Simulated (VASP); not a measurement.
# TiP (F-43m) in VASP: a series of runs, part 2 of 2

VASP 6.6.1. The steps go on from the part before.

### 4 Single point, r2SCAN (21.22 Å³/atom)

This run uses another cell than the first one, of 21.22 Å³/atom.

POSCAR reads:

```
TiP
1.0
    0.0000000000      2.7685930176      2.7685930176
    2.7685930176      0.0000000000      2.7685930176
    2.7685930176      2.7685930176      0.0000000000
Ti P
1 1
Direct
    0.0000000000      0.0000000000      0.0000000000
    0.2500000000      0.2500000000      0.2500000000
```

INCAR.step1 reads:

```
SYSTEM = TiP
PREC     = Accurate       ! precision mode
ENCUT    = 550            ! plane-wave cutoff, eV
ISMEAR   = 0              ! smearing method
SIGMA    = 0.05           ! smearing width, eV
LREAL    = .FALSE.        ! projectors in reciprocal space
LASPH    = .TRUE.         ! aspherical terms in the spheres
NELM     = 120            ! most SCF steps
NBANDS   = 16             ! bands
GGA      = PE             ! functional
ALGO     = Normal         ! electronic algorithm
EDIFF    = 1E-5           ! SCF threshold, eV
LWAVE    = .TRUE.         ! write WAVECAR
LCHARG   = .FALSE.        ! write CHGCAR
GGA_COMPAT= .FALSE.
```

INCAR.step2 reads:

```
SYSTEM = TiP
PREC     = Accurate       ! precision mode
ENCUT    = 550            ! plane-wave cutoff, eV
EDIFF    = 1E-6           ! SCF threshold, eV
ISMEAR   = 0              ! smearing method
SIGMA    = 0.05           ! smearing width, eV
LREAL    = .FALSE.        ! projectors in reciprocal space
LASPH    = .TRUE.         ! aspherical terms in the spheres
NELM     = 120            ! most SCF steps
ALGO     = Normal         ! electronic algorithm
ISIF     = 2              ! what is computed and relaxed
LWAVE    = .FALSE.        ! write WAVECAR
LCHARG   = .FALSE.        ! write CHGCAR
METAGGA  = R2SCAN         ! meta-GGA
LMIXTAU  = .TRUE.       
NBANDS   = 16             ! bands
ISTART   = 1            
GGA_COMPAT= .FALSE.
```

KPOINTS reads:

```
Automatic mesh
0
G
  10 10 10
  0 0 0
```

Launch:

```
> cat potpaw_PBE.64/Ti_sv/POTCAR potpaw_PBE.64/P/POTCAR > POTCAR
> cp INCAR.step1 INCAR
> mpirun -np 1 vasp_std > vasp.out
> cp INCAR.step2 INCAR
> mpirun -np 1 vasp_std > vasp.out
```

Wall time 3 min (1 thread of Intel Xeon 8481C, shared host); peak memory 0.19 GiB.

Results (log left out):

- Free energy: -23.2175 eV
- Pressure: 0.1 GPa
- Band gap on the k mesh: zero (an odd number of electrons rules out a gap without spin polarisation)

Levels at points of the mesh, in eV from the Fermi level:
```
           k point  band 4  band 5  band 6  band 7  band 8  band 9  band 10  band 11  band 12  band 13
(0.00, 0.00, 0.00)  -35.10  -11.76   -3.02   -3.02   -3.02    0.62     0.62     4.06     4.98     4.98
(0.50, 0.00, 0.00)  -35.10  -10.61   -4.54   -2.68   -2.68    0.87     0.87     0.91     3.12     3.12
(0.50, 0.50, 0.00)  -35.11  -10.23   -4.63   -2.20   -2.20   -0.69     1.21     1.35     1.47     1.47
```

Caveat: the PAW data sets were made with another functional, which shifts forces and pressure a little; an odd number of electrons without spin polarisation forces a metal; a magnetic or distorted state may lie lower.

### 5 Single point, r2SCAN (22.07 Å³/atom)

This run uses another cell than the first one, of 22.07 Å³/atom.

POSCAR reads:

```
TiP
1.0
    0.0000000000      2.8050260511      2.8050260511
    2.8050260511      0.0000000000      2.8050260511
    2.8050260511      2.8050260511      0.0000000000
Ti P
1 1
Direct
    0.0000000000      0.0000000000      0.0000000000
    0.2500000000      0.2500000000      0.2500000000
```

INCAR.step1 reads:

```
PREC = Accurate
ENCUT = 550
ISMEAR = 0
SIGMA = 0.05
LREAL = False
LASPH = True
NELM = 120
NBANDS = 16
GGA = PE
ALGO = Normal
EDIFF = 1E-5
LWAVE = True
LCHARG = False
GGA_COMPAT = False
```

INCAR.step2 reads:

```
PREC = Accurate
ENCUT = 550
EDIFF = 1E-6
ISMEAR = 0
SIGMA = 0.05
LREAL = False
LASPH = True
NELM = 120
ALGO = Normal
ISIF = 2
LWAVE = False
LCHARG = False
METAGGA = R2SCAN
LMIXTAU = True
NBANDS = 16
ISTART = 1
GGA_COMPAT = False
```

KPOINTS reads:

```
regular mesh
0
Gamma
  10 10 10
```

Launch:

```
> cat potpaw_PBE.64/Ti_sv/POTCAR potpaw_PBE.64/P/POTCAR > POTCAR
> cp INCAR.step1 INCAR
> mpirun -np 1 vasp_std > vasp.out
> cp INCAR.step2 INCAR
> mpirun -np 1 vasp_std > vasp.out
```

Wall time 3.3 min (1 thread of Intel Xeon (Emerald Rapids), shared host); peak memory 0.19 GiB.

It converged, with:

* Free energy: -23.2007 eV
* Pressure: -3.3 GPa
* Band gap on the k mesh: zero (an odd number of electrons rules out a gap without spin polarisation)

Levels at points of the mesh, in eV from the Fermi level:
```csv
k point,band 4,band 5,band 6,band 7,band 8,band 9,band 10,band 11,band 12,band 13
"(0.00, 0.00, 0.00)",-35.19,-11.63,-2.95,-2.95,-2.95,0.59,0.59,3.83,4.72,4.72
"(0.50, 0.00, 0.00)",-35.20,-10.55,-4.44,-2.63,-2.63,0.82,0.82,0.83,2.95,2.95
"(0.50, 0.50, 0.00)",-35.20,-10.19,-4.51,-2.20,-2.20,-0.63,1.12,1.27,1.38,1.38
```

Caveat: the cell stands under tension; the PAW data sets were made with another functional, which shifts forces and pressure a little; an odd number of electrons without spin polarisation forces a metal; a magnetic or distorted state may lie lower.

### 6 Single point, r2SCAN

This run uses another cell than the first one, of 21.34 Å³/atom.

POSCAR reads:

```
TiP
1.0
    0.0000000000      2.7737710683      2.7737710683
    2.7737710683      0.0000000000      2.7737710683
    2.7737710683      2.7737710683      0.0000000000
Ti P
1 1
Direct
    0.0000000000      0.0000000000      0.0000000000
    0.2500000000      0.2500000000      0.2500000000
```

INCAR.step1 reads:

```
SYSTEM = TiP
PREC     = Accurate       ! precision mode
ENCUT    = 550            ! plane-wave cutoff, eV
ISMEAR   = 0              ! smearing method
SIGMA    = 0.05           ! smearing width, eV
LREAL    = .FALSE.        ! projectors in reciprocal space
LASPH    = .TRUE.         ! aspherical terms in the spheres
NELM     = 120            ! most SCF steps
NBANDS   = 16             ! bands
GGA      = PE             ! functional
ALGO     = Normal         ! electronic algorithm
EDIFF    = 1E-5           ! SCF threshold, eV
LWAVE    = .TRUE.         ! write WAVECAR
LCHARG   = .FALSE.        ! write CHGCAR
GGA_COMPAT= .FALSE.
```

INCAR.step2 reads:

```
SYSTEM = TiP
PREC     = Accurate       ! precision mode
ENCUT    = 550            ! plane-wave cutoff, eV
EDIFF    = 1E-6           ! SCF threshold, eV
ISMEAR   = 0              ! smearing method
SIGMA    = 0.05           ! smearing width, eV
LREAL    = .FALSE.        ! projectors in reciprocal space
LASPH    = .TRUE.         ! aspherical terms in the spheres
NELM     = 120            ! most SCF steps
ALGO     = Normal         ! electronic algorithm
ISIF     = 2              ! what is computed and relaxed
LWAVE    = .FALSE.        ! write WAVECAR
LCHARG   = .TRUE.         ! write CHGCAR
METAGGA  = R2SCAN         ! meta-GGA
LMIXTAU  = .TRUE.       
LELF     = .TRUE.         ! ELF
LVHAR    = .TRUE.       
NBANDS   = 16             ! bands
ISTART   = 1            
GGA_COMPAT= .FALSE.
```

KPOINTS reads:

```
Automatic mesh
0
G
  10 10 10
  0 0 0
```

Potentials or basis: VASP PAW PBE potentials, release 64 (Ti_sv, P).

Launch:

```
> cat potpaw_PBE.64/Ti_sv/POTCAR potpaw_PBE.64/P/POTCAR > POTCAR
> cp INCAR.step1 INCAR
> mpirun -np 1 vasp_std > vasp.out
> cp INCAR.step2 INCAR
> mpirun -np 1 vasp_std > vasp.out
```

OUTCAR:

```text
SYSTEM = TiP
   PREC = Accurate
   ENCUT = 550
   EDIFF = 1E-6
   ISMEAR = 0
   LREAL = .FALSE.
   LASPH = .TRUE.
   NELM = 120
   ISIF = 2
   METAGGA = R2SCAN
   ISTART = 1

 ion  position               nearest neighbor table
   1  0.000  0.000  0.000-   2 2.40   2 2.40   2 2.40   2 2.40
   2  0.250  0.250  0.250-   1 2.40   1 2.40   1 2.40   1 2.40

  LATTYP: Found a face centered cubic cell.
 ALAT       =     5.5475421366

  Lattice vectors:

[... 642 lines left out ...]
 [... further k-points ...]

------------------------ aborting loop because EDIFF is reached ----------------------------------------

  FORCE on cell =-STRESS in cart. coord.  units (eV):
  Direction    XX          YY          ZZ          XY          YZ          ZX
  --------------------------------------------------------------------------------------
  -------------------------------------------------------------------------------------
  Total       -0.1054581     -0.1054581     -0.1054581      0.0000000      0.0000000      0.0000000
  in kB       -3.9586627     -3.9586627     -3.9586627      0.0000000      0.0000000      0.0000000
  external PRESSURE =      -3.9586627 kB  Pullay stress =       0.0000000 kB

 VOLUME and BASIS-vectors are now :
 -----------------------------------------------------------------------------
  energy-cutoff  :      550.00
  volume of cell :       42.68
      direct lattice vectors                 reciprocal lattice vectors
     0.000000000  2.773771068  2.773771068    -0.180260010  0.180260010  0.180260010
     2.773771068  0.000000000  2.773771068     0.180260010 -0.180260010  0.180260010
     2.773771068  2.773771068  0.000000000     0.180260010  0.180260010 -0.180260010

 POSITION                                       TOTAL-FORCE (eV/Angst)
 -----------------------------------------------------------------------------------
      0.00000      0.00000      0.00000        -0.000000     -0.000000     -0.000000
      1.38689      1.38689      1.38689         0.000000      0.000000      0.000000
 -----------------------------------------------------------------------------------
    total drift:                                0.000000      0.000000      0.000000

  FREE ENERGIE OF THE ION-ELECTRON SYSTEM (eV)
  ---------------------------------------------------
  free  energy   TOTEN  =       -23.2173409595 eV

  energy  without entropy=      -23.2157232952  energy(sigma->0) =      -23.21653213
```

Wall time 4.2 min (1 thread of Intel Xeon (Emerald Rapids), shared host); peak memory 0.19 GiB.

Results:

```yaml
Free_energy: -23.2173 eV
Pressure: -0.4 GPa
Band_gap_on_the_k_mesh: zero (an odd number of electrons rules out a gap without spin polarisation)
```

Caveat: the PAW data sets were made with another functional, which shifts forces and pressure a little; an odd number of electrons without spin polarisation forces a metal; a magnetic or distorted state may lie lower.

### 7 Overview

| level | cell | k mesh | cutoff (eV) | gap on the mesh (eV) | pressure (GPa) |
| --- | --- | --- | --- | --- | --- |
| PBE | a = 3.777 Å, angles 60.0°, 2 atoms | 8 × 8 × 8 | 500 | none | 12.6 |
| r2SCAN | a = 3.941 Å, angles 60.0°, 2 atoms | 10 × 10 × 10 | 550 | none | -1.7 |
| r2SCAN | a = 3.915 Å, angles 60.0°, 2 atoms | 10 × 10 × 10 | 550 | none | 0.1 |
| r2SCAN | a = 3.967 Å, angles 60.0°, 2 atoms | 10 × 10 × 10 | 550 | none | -3.3 |
| r2SCAN | a = 3.923 Å, angles 60.0°, 2 atoms | 10 × 10 × 10 | 550 | none | -0.4 |

Alike in all rows: task single point; potentials or basis VASP PAW PBE potentials, release 64 (Ti_sv, P); no spin polarisation; smearing gaussian 0.05 eV.

Caveats: an odd number of electrons without spin polarisation forces a metal; a magnetic or distorted state may lie lower; the PAW data sets were made with another functional, which shifts forces and pressure a little (at least some runs); the cell stands under pressure (at least some runs); the cell stands under tension (at least some runs).

Absolute energies hang on the potentials; compare differences alone.
